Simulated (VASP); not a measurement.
Given:

```
CELL_PARAMETERS angstrom
      1.77011    -3.06592     0.00000
      1.77011     3.06592     0.00000
      0.00000     0.00000     6.55909
ATOMIC_POSITIONS crystal
  Ti 0.00000 0.00000 0.00000
  Se 0.33333 0.66667 0.23619
  Se 0.66667 0.33333 0.76381
```

These are PBE GGA, VASP's PBE PAW potentials (set 64) (plane waves; VASP) values and carry that method's errors. Settings: 480 eV cut-off, 10×10×4 Γ-centred mesh, first-order Methfessel-Paxton smearing of 0.10 eV, potentials Ti_sv Se.

Without a dispersion term in the relaxation, distances and binding between the weakly bound layers, chains or molecules are unreliable, and so is what depends on them.

The atoms keep their fractional coordinates under strain and aren't relaxed, so strain along z also squeezes the stiff layers themselves and the crystal looks stiffer than with relaxed atoms. Each row applies one change to this cell, which was relaxed at other settings and keeps the small stress of the first row; at a fixed cut-off the stress holds a Pulay part, so it need not integrate to ΔE exactly. Stress is in GPa, positive when the cell is compressed.

| change | ΔE (meV/atom) | σxx | σyy | σzz | largest shear component, with its sign (GPa) |
|---|---|---|---|---|---|
| none | 0.0 | 0.16 | 0.16 | -0.03 | 0.00 |
| biaxial strain of +0.5 % in the xy plane | 0.3 | -0.69 | -0.69 | -0.53 | 0.00 |
| uniaxial strain of -1.5 % along z | 2.1 | 0.97 | 0.97 | 1.78 | 0.00 |
| biaxial strain of +1.0 % in the xy plane | 1.9 | -1.51 | -1.51 | -1.00 | 0.00 |

Failed runs are left out, and for metals the shear rows, which the mesh's noise covers.

The compound is TiSe2 in the 1T layered structure.
